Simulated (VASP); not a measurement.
# LaP (F-43m) in VASP: a series of runs, part 2 of 2

VASP 6.6.1. Earlier steps stand in the parts before.

### Step 3. Single point, PBEsol (35.08 Å³/atom)

This run uses another cell than the first one, of 35.08 Å³/atom.

The input, INCAR:

```
  ALGO = Normal
  EDIFF = 1E-6
  ENCUT = 500
  GGA = PS
  GGA_COMPAT = F
  ISIF = 2
  ISMEAR = 0
  LASPH = T
  LCHARG = F
  LMAXMIX = 6
  LREAL = F
  LWAVE = F
  NBANDS = 15
  NELM = 200
  PREC = Accurate
  SIGMA = 0.05
```

The input, KPOINTS:

```
k-points
0
Gamma
  10 10 10
```

The input, POSCAR:

```
LaP
1.0
    0.0000000000      3.2734161805      3.2734161805
    3.2734161805      0.0000000000      3.2734161805
    3.2734161805      3.2734161805      0.0000000000
La P
1 1
Direct
    0.0000000000      0.0000000000      0.0000000000
    0.2500000000      0.2500000000      0.2500000000
```

Potentials or basis: VASP PAW PBE potentials, release 64 (La, P).

Started as:

```sh
$ cat potpaw_PBE.64/La/POTCAR potpaw_PBE.64/P/POTCAR > POTCAR
$ mpirun -np 1 vasp_std > vasp.out
```

OUTCAR:

```text
EDIFF = 1E-6
   ENCUT = 500
   GGA = PS
   ISIF = 2
   ISMEAR = 0
   LASPH = T
   LREAL = F
   NELM = 200
   PREC = Accurate

 ion  position               nearest neighbor table
   1  0.000  0.000  0.000-   2 2.83   2 2.83   2 2.83   2 2.83
   2  0.250  0.250  0.250-   1 2.83   1 2.83   1 2.83   1 2.83

  LATTYP: Found a face centered cubic cell.
 ALAT       =     6.5468323610

  Lattice vectors:

 A1 = (   0.0000000000,   3.2734161805,   3.2734161805)
 A2 = (   3.2734161805,   0.0000000000,   3.2734161805)
 A3 = (   3.2734161805,   3.2734161805,   0.0000000000)

Analysis of symmetry for initial positions (statically):
=====================================================================
 Subroutine PRICEL returns:
 Original cell was already a primitive cell.

 Routine SETGRP: Setting up the symmetry group for a
 face centered cubic supercell.

 Subroutine GETGRP returns: Found 24 space group operations
 (whereof 24 operations were pure point group operations)
 out of a pool of 48 trial point group operations.

The static configuration has the point symmetry T_d .

Analysis of symmetry for dynamics (positions and initial velocities):
=====================================================================
 Subroutine PRICEL returns:
 Original cell was already a primitive cell.

 Routine SETGRP: Setting up the symmetry group for a
 face centered cubic supercell.

 Subroutine GETGRP returns: Found 24 space group operations
 (whereof 24 operations were pure point group operations)
 out of a pool of 48 trial point group operations.

The dynamic configuration has the point symmetry T_d .

 Subroutine INISYM returns: Found 24 space group operations
 (whereof 24 operations are pure point group operations),
 and found     1 'primitive' translations

----------------------------------------------------------------------------------------

                                     Primitive cell

  volume of cell :      70.1510

  direct lattice vectors                    reciprocal lattice vectors
     0.000000000  3.273416180  3.273416180    -0.152745625  0.152745625  0.152745625
     3.273416180  0.000000000  3.273416180     0.152745625 -0.152745625  0.152745625
     3.273416180  3.273416180  0.000000000     0.152745625  0.152745625 -0.152745625

  length of vectors
     4.629309558  4.629309558  4.629309558     0.264563183  0.264563183  0.264563183

  position of ions in fractional coordinates (direct lattice)
     0.000000000  0.000000000  0.000000000
     0.250000000  0.250000000  0.250000000

  ion indices of the primitive-cell ions
   primitive index   ion index
                 1           1
                 2           2

----------------------------------------------------------------------------------------

 KPOINTS: k-points

Automatic generation of k-mesh.
 Grid dimensions read from file:
 generate k-points for:   10   10   10

 Generating k-lattice:

  Cartesian coordinates                     Fractional coordinates (reciprocal lattice)
    -0.015274562  0.015274562  0.015274562     0.100000000  0.000000000  0.000000000
     0.015274562 -0.015274562  0.015274562     0.000000000  0.100000000  0.000000000
     0.015274562  0.015274562 -0.015274562     0.000000000  0.000000000  0.100000000

  Length of vectors
     0.026456318  0.026456318  0.026456318
[... 38 lines left out ...]
   total plane-waves  NPLWV =  46656
   dimension x,y,z NGX =    36 NGY =   36 NGZ =   36
   dimension x,y,z NGXF=    72 NGYF=   72 NGZF=   72
   ions per type =               1   1
   NGX,Y,Z   is equivalent  to a cutoff of  12.93, 12.93, 12.93 a.u.
   NGXF,Y,Z  is equivalent  to a cutoff of  25.86, 25.86, 25.86 a.u.
 SYSTEM =  unknown system
   PREC   = accura    normal or accurate (medium, high low for compatibility)
   ISTART =      0    job   : 0-new  1-cont  2-samecut
   ICHARG =      2    charge: 1-file 2-atom 10-const
   ISPIN  =      1    spin polarized calculation?
   LNONCOLLINEAR =      F non collinear calculations
   LSORBIT =      F    spin-orbit coupling
   LASPH  =      T    aspherical Exc in radial PAW
   ENCUT  =  500.0 eV  36.75 Ry    6.06 a.u.   8.44  8.44  8.44*2*pi/ulx,y,z
   NELM   =    200;   NELMIN=  2; NELMDL= -5     # of ELM steps
   EDIFF  = 0.1E-05   stopping-criterion for ELM
   LREAL  =      F    real-space projection
   EDIFFG = 0.1E-04   stopping-criterion for IOM
   NSW    =      0    number of steps for IOM
   IBRION =     -1    ionic relax: 0-MD 1-quasi-New 2-CG
   NFREE  =      0    steps in history (QN), initial steepest desc. (CG)
   ISIF   =      2    stress and relaxation
   ISYM   =      2    0-nonsym 1-usesym 2-fastsym
   POTIM  = 0.5000    time-step for ionic-motion
   TEBEG  =    0.0;   TEEND  =   0.0 temperature during run
   PSTRESS=    0.0 pullay stress
   NELECT =      16.0000    total number of electrons
   NUPDOWN=      -1.0000    fix difference up-down
   EMIN   =  10.00;   EMAX   =-10.00  energy-range for DOS
   EFERMI =   0.00;   METHOD = LEGACY
   ISMEAR =     0;   SIGMA  =   0.05  broadening in eV -4-tet -1-fermi 0-gaus
   EFERMI_NEDOS =   21; number of points for ismear=-14 and -15
   IALGO  =     38    algorithm
   IMIX   =      4    mixing-type and parameters
     AMIX     =   0.40;   BMIX     =  1.00
     AMIX_MAG =   1.60;   BMIX_MAG =  1.00
  volume/ion in A,a.u.               =      35.08       236.70
  Fermi-wavevector in a.u.,A,eV,Ry     =   1.000239  1.890177 13.612319  1.000477
  Thomas-Fermi vector in A             =   2.132582
   LORBIT       =      0    0 simple, 1 ext, 2 COOP (PROOUT), +10 PAW based schemes
   GGA     = PS    functional components
   LHFCALC =     F    Hartree Fock is set to
   AEXX    =    0.0000 exact exchange contribution
   IVDW    =     0    specifies the selected vdW correction
   LEPSILON=     F    determine dielectric tensor
   LRPA    =     F    only Hartree local field effects (RPA)
 non-spin polarized calculation
 Gauss-broadening in eV      SIGMA  =   0.05
  energy-cutoff  :      500.00
  volume of cell :       70.15
 maximum number of plane-waves:      1807
 NGX is ok and might be reduce to    36
   NGX = 17   NGY = 17   NGZ = 17

 number of electron      16.0000000 magnetization

 Free energy of the ion-electron system (eV)
  ---------------------------------------------------
  ext. energy  EPLUGINS =         0.00000000
  ---------------------------------------------------
  free energy    TOTEN  =       -13.14018603 eV

  energy without entropy =      -13.14018603  energy(sigma->0) =      -13.14018603

 E-fermi :   4.2366     XC(G=0):  -8.5346

 val. band max:        3.9342398910   @ k =  -0.3000   0.5000   0.2000
 cond. band min:       5.3383653209   @ k =  -0.4000   0.4000   0.0000
 fundamental gap:      1.4041254300
 Fermi energy:         4.2366205161

 k-point     1 :       0.0000    0.0000    0.0000
  band No.  band energies     occupation
      1     -27.8035      2.00000
      2     -11.4676      2.00000
      3     -11.4676      2.00000
      4     -11.4676      2.00000
      5      -4.5243      2.00000
      6       2.6138      2.00000
      7       2.6138      2.00000
      8       2.6138      2.00000
      9       5.6344      0.00000
     10       6.9228      0.00000
     11       6.9228      0.00000
     12       6.9228      0.00000
     13       6.9793      0.00000
     14       6.9793      0.00000
[... 401 lines left out ...]
      2     -11.7742      2.00000
      3     -11.5609      2.00000
      4     -11.5508      2.00000
      5      -3.8301      2.00000
      6       2.0140      2.00000
      7       3.5003      2.00000
      8       3.5290      2.00000
      9       5.4862      0.00000
     10       6.6812      0.00000
     11       6.8424      0.00000
     12       6.9765      0.00000
     13       6.9966      0.00000
     14       7.1346      0.00000
     15       7.1941      0.00000

 [... further k-points ...]

------------------------ aborting loop because EDIFF is reached ----------------------------------------

  FORCE on cell =-STRESS in cart. coord.  units (eV):
  Direction    XX          YY          ZZ          XY          YZ          ZX
  --------------------------------------------------------------------------------------
  -------------------------------------------------------------------------------------
  Total       -0.0090951     -0.0090951     -0.0090951      0.0000000      0.0000000      0.0000000
  in kB       -0.2077239     -0.2077239     -0.2077239      0.0000000      0.0000000      0.0000000
  external PRESSURE =      -0.2077239 kB  Pullay stress =       0.0000000 kB

 VOLUME and BASIS-vectors are now :
 -----------------------------------------------------------------------------
  energy-cutoff  :      500.00
  volume of cell :       70.15
      direct lattice vectors                 reciprocal lattice vectors
     0.000000000  3.273416180  3.273416180    -0.152745625  0.152745625  0.152745625
     3.273416180  0.000000000  3.273416180     0.152745625 -0.152745625  0.152745625
     3.273416180  3.273416180  0.000000000     0.152745625  0.152745625 -0.152745625

 POSITION                                       TOTAL-FORCE (eV/Angst)
 -----------------------------------------------------------------------------------
      0.00000      0.00000      0.00000        -0.000000     -0.000000     -0.000000
      1.63671      1.63671      1.63671         0.000000      0.000000      0.000000
 -----------------------------------------------------------------------------------
    total drift:                                0.000000      0.000000      0.000000

  FREE ENERGIE OF THE ION-ELECTRON SYSTEM (eV)
  ---------------------------------------------------
  free  energy   TOTEN  =       -13.1401860328 eV

  energy  without entropy=      -13.1401860328  energy(sigma->0) =      -13.14018603
```

OSZICAR:

```text
N       E                     dE             d eps       ncg     rms          rms(c)
DAV:   1     0.135286271601E+03    0.13529E+03   -0.54282E+03  1418   0.120E+03
DAV:   2     0.191243249908E+01   -0.13337E+03   -0.12276E+03  1792   0.189E+02
DAV:   3    -0.133550507634E+02   -0.15267E+02   -0.14976E+02  2036   0.102E+02
DAV:   4    -0.140178078622E+02   -0.66276E+00   -0.66100E+00  2715   0.168E+01
DAV:   5    -0.140353261766E+02   -0.17518E-01   -0.17514E-01  1895   0.271E+00    0.464E+00
DAV:   6    -0.132150041445E+02    0.82032E+00   -0.25995E+00  2297   0.651E+00    0.301E+00
DAV:   7    -0.131426788419E+02    0.72325E-01   -0.26452E-01  2534   0.257E+00    0.149E+00
DAV:   8    -0.131395227110E+02    0.31561E-02   -0.58162E-02  2788   0.224E+00    0.297E-01
DAV:   9    -0.131393679096E+02    0.15480E-03   -0.82767E-03  2680   0.735E-01    0.176E-01
DAV:  10    -0.131399896205E+02   -0.62171E-03   -0.15836E-03  2444   0.404E-01    0.770E-02
DAV:  11    -0.131401537235E+02   -0.16410E-03   -0.53870E-04  2670   0.195E-01    0.262E-02
DAV:  12    -0.131401705676E+02   -0.16844E-04   -0.96371E-05  2587   0.757E-02    0.145E-02
DAV:  13    -0.131401838126E+02   -0.13245E-04   -0.74772E-05  1894   0.563E-02    0.476E-03
DAV:  14    -0.131401855823E+02   -0.17696E-05   -0.14342E-05  2516   0.209E-02    0.364E-03
DAV:  15    -0.131401860328E+02   -0.45053E-06   -0.28074E-06  1714   0.111E-02
   1 F= -.13140186E+02 E0= -.13140186E+02  d E =-.919105E-19
```

stdout:

```text
POSCAR found type information on POSCAR LaP
 POSCAR found :  2 types and       2 ions
 scaLAPACK will be used
 -----------------------------------------------------------------------------
|                                                                             |
|                                                                             |
|     You enforced a specific xc type in the INCAR file but a different       |
|     I HOPE YOU KNOW WHAT YOU ARE DOING!                                     |
|                                                                             |
 -----------------------------------------------------------------------------

 LDA part: xc-table for (Slater+PW92), standard interpolation
 POSCAR, INCAR and KPOINTS ok, starting setup
 FFT: planning ... GRIDC
 FFT: planning ... GRID_SOFT
 FFT: planning ... GRID
 WAVECAR not read
 entering main loop
```

Run time: 70 s. Hardware: 1 thread of Intel Xeon 8481C, shared host; peak memory 0.24 GiB.

Results:

| Property | Result |
| --- | --- |
| Free energy | -13.1402 eV |
| Pressure | 0.0 GPa |
| Band gap on the k mesh | 1.40 eV |

Caveat: the PAW data sets were made with another functional, which shifts forces and pressure a little; spin-orbit coupling is left out, which moves the levels of the heavy elements.
